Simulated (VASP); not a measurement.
VASP runs on GaN (wurtzite) share one base input (LDA (Ceperley-Alder, Perdew-Zunger), plane waves, VASP's LDA PAW potentials (set 64)) and change the settings named in each case.

### KPOINTS
```
Automatic mesh
0
Gamma
7 7 4
0 0 0
```

**POSCAR**
```
GaN
10.380
  0.1536608863  -0.2661484586   0.0000000000
  0.1536608863   0.2661484586   0.0000000000
  0.0000000000   0.0000000000   0.5000000000
Ga N
2 2
Cartesian
  0.1536608863  -0.0887163303   0.2500000000
  0.1536608863   0.0887163303   0.0000000000
  0.1536608863  -0.0887163303   0.4385000000
  0.1536608863   0.0887163303   0.1885000000
```

INCAR:
```
# general
SYSTEM   =  GaN
PREC     =  Accurate
ENCUT    =  700
LREAL    =  .False.
LASPH    =  .True.

# electronic loop
EDIFF    =  1E-7
NELM     =  100
ALGO     =  Normal
LMAXMIX  =  4

# smearing
ISMEAR   =  0
SIGMA    =  0.05

# ions
ISIF     =  2

# output
LWAVE    =  .False.
LCHARG   =  .False.
```

POTCAR, in this order: Ga_d N (LDA.64 set). Program: vasp_std.

| change | P (GPa) | electronic steps |
|---|---|---|
| base run | -5.59 | 19 |
| LOPTICS = .TRUE., NBANDS = 19, NEDOS = 601 | -5.57 | 16 |
| LOPTICS = .TRUE., NBANDS = 20, NEDOS = 601 | -5.57 | 16 |
| LOPTICS = .TRUE., NBANDS = 22, NEDOS = 601 | -5.59 | 19 |
| LOPTICS = .TRUE., NBANDS = 26, NEDOS = 601 | -5.57 | 20 |
| LOPTICS = .TRUE., NBANDS = 34, NEDOS = 601 | -5.57 | 17 |
| LOPTICS = .TRUE., NBANDS = 50, NEDOS = 601 | -5.58 | 14 |
| LOPTICS = .TRUE., NBANDS = 82, NEDOS = 601 | -5.55 | 13 |
| LOPTICS = .TRUE., NBANDS = 146, NEDOS = 601 | -5.57 | 13 |

The compound is GaN in the wurtzite structure. The cell was not relaxed at this level. Empty bands and LOPTICS don't change the ground-state pressure: its scatter of a few hundredths of a GPa is numerical noise, not a trend with NBANDS.
